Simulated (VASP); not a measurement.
Calculation: PBE GGA, VASP's PBE PAW potentials (set 64) (plane waves; VASP).

VASP ran on this input.

### KPOINTS
```
Automatic mesh
0
Gamma
10 10 10
0 0 0
```

**POSCAR**
```
HgS
1.0
  0.0000000000   2.9997769828   2.9997769828
  2.9997769828   0.0000000000   2.9997769828
  2.9997769828   2.9997769828   0.0000000000
Hg S
1 1
Cartesian
  2.9997769828   5.9995539656   2.9997769828
  1.4998884914   1.4998884914   1.4998884914
```

**INCAR**
```
ALGO = Normal
EDIFF = 1E-7
ENCUT = 480
GGA = PE
ISIF = 2
ISMEAR = 1
LASPH = .TRUE.
LCHARG = .FALSE.
LMAXMIX = 6
LREAL = .FALSE.
LWAVE = .FALSE.
NELM = 100
PREC = Accurate
SIGMA = 0.1
SYSTEM = HgS
```

POTCAR, in this order: Hg S (PBE.64 set). Program: vasp_std.

The run wrote:

**OSZICAR**
```
       N       E                     dE             d eps       ncg     rms          rms(c)
DAV:   1     0.111448274775E+03    0.11145E+03   -0.85198E+03  1246   0.117E+03
DAV:   2    -0.563804665908E-01   -0.11150E+03   -0.10557E+03  1387   0.279E+02
DAV:   3    -0.496258175468E+01   -0.49062E+01   -0.48821E+01  1467   0.602E+01
DAV:   4    -0.500411459635E+01   -0.41533E-01   -0.41427E-01  1377   0.565E+00
DAV:   5    -0.500476110731E+01   -0.64651E-03   -0.64650E-03  1462   0.704E-01    0.926E+00
DAV:   6    -0.456272512750E+01    0.44204E+00   -0.94206E-01  1823   0.149E+01    0.719E+00
DAV:   7    -0.455770818419E+01    0.50169E-02   -0.17302E-01  1257   0.342E+00    0.346E+00
DAV:   8    -0.455591850776E+01    0.17897E-02   -0.18867E-02  1352   0.200E+00    0.270E-01
DAV:   9    -0.455552288269E+01    0.39563E-03   -0.30405E-03  1412   0.916E-01    0.880E-02
DAV:  10    -0.455555847471E+01   -0.35592E-04   -0.27897E-04  1297   0.205E-01    0.741E-02
DAV:  11    -0.455556325656E+01   -0.47819E-05   -0.21227E-05  1407   0.376E-02    0.774E-02
DAV:  12    -0.455556332417E+01   -0.67613E-07   -0.45129E-07  1367   0.531E-03
   1 F= -.45555633E+01 E0= -.45556262E+01  d E =0.188656E-03
```

OUTCAR:
```
------------------------ aborting loop because EDIFF is reached ----------------------------------------
  FORCE on cell =-STRESS in cart. coord.  units (eV):
  Direction    XX          YY          ZZ          XY          YZ          ZX
  --------------------------------------------------------------------------------------
  Total        0.0338063      0.0338063      0.0338063      0.0000000      0.0000000     -0.0000000
  in kB        1.0032559      1.0032559      1.0032559      0.0000000      0.0000000     -0.0000000
  external PRESSURE =       1.0032559 kB  Pullay stress =       0.0000000 kB
  volume of cell :       53.99
      direct lattice vectors                 reciprocal lattice vectors
     0.000000000  2.999776983  2.999776983    -0.166679057  0.166679057  0.166679057
     2.999776983  0.000000000  2.999776983     0.166679057 -0.166679057  0.166679057
     2.999776983  2.999776983  0.000000000     0.166679057  0.166679057 -0.166679057
  FREE ENERGIE OF THE ION-ELECTRON SYSTEM (eV)
  ---------------------------------------------------
  free  energy   TOTEN  =        -4.5555633242 eV

  energy  without entropy=       -4.5557519799  energy(sigma->0) =       -4.55562621
```
(Selected blocks of OUTCAR.)

**OUTCAR**
```
 val. band max:        1.3066724328   @ k =   0.1000   0.0000   0.0000

 cond. band min:       1.3926352893   @ k =   0.0000   0.0000   0.0000


 Fermi energy:         1.3921561435

 k-point     1 :       0.0000    0.0000    0.0000
  band No.  band energies     occupation
      1     -11.3469      2.00000
      2      -5.2631      2.00000
      3      -5.2631      2.00000
      4      -5.2631      2.00000
      5      -4.4983      2.00000
      6      -4.4983      2.00000
      7       0.8479      2.00000
      8       1.3926      0.99189
      9       1.3926      0.99189
     10       1.3926      0.99189
     11       7.5228      0.00000
     12       7.5228      0.00000
     13       7.5228      0.00000

 k-point     2 :       0.1000    0.0000    0.0000
  band No.  band energies     occupation
      1     -11.3050      2.00000
      2      -5.2449      2.00000
      3      -5.2423      2.00000
      4      -5.2423      2.00000
      5      -4.4998      2.00000
      6      -4.4998      2.00000
      7       0.1459      2.00000
      8       1.3067      2.00555
      9       1.3067      2.00555
     10       1.9632     -0.00000
     11       7.2235      0.00000
     12       7.6476      0.00000
     13       7.6476      0.00000

 k-point     3 :       0.2000    0.0000    0.0000
  band No.  band energies     occupation
      1     -11.1932      2.00000
      2      -5.1903      2.00000
      3      -5.1903      2.00000
      4      -5.1645      2.00000
      5      -4.4983      2.00000
      6      -4.4983      2.00000
      7      -0.8753      2.00000
      8       1.0893      2.00016
      9       1.0893      2.00016
     10       2.5471     -0.00000
     11       6.9614      0.00000
     12       7.9247      0.00000
     13       7.9247      0.00000

 k-point     4 :       0.3000    0.0000    0.0000
  band No.  band energies     occupation
      1     -11.0515      2.00000
      2      -5.1342      2.00000
      3      -5.1342      2.00000
...
```

Unless said otherwise, spin-orbit coupling is left out, though it shifts the bands of the heavy elements here.

The compound is HgS in the zinc blende structure, metacinnabar; cinnabar is the stable form. It was relaxed first, which changed the volume by +8 %.
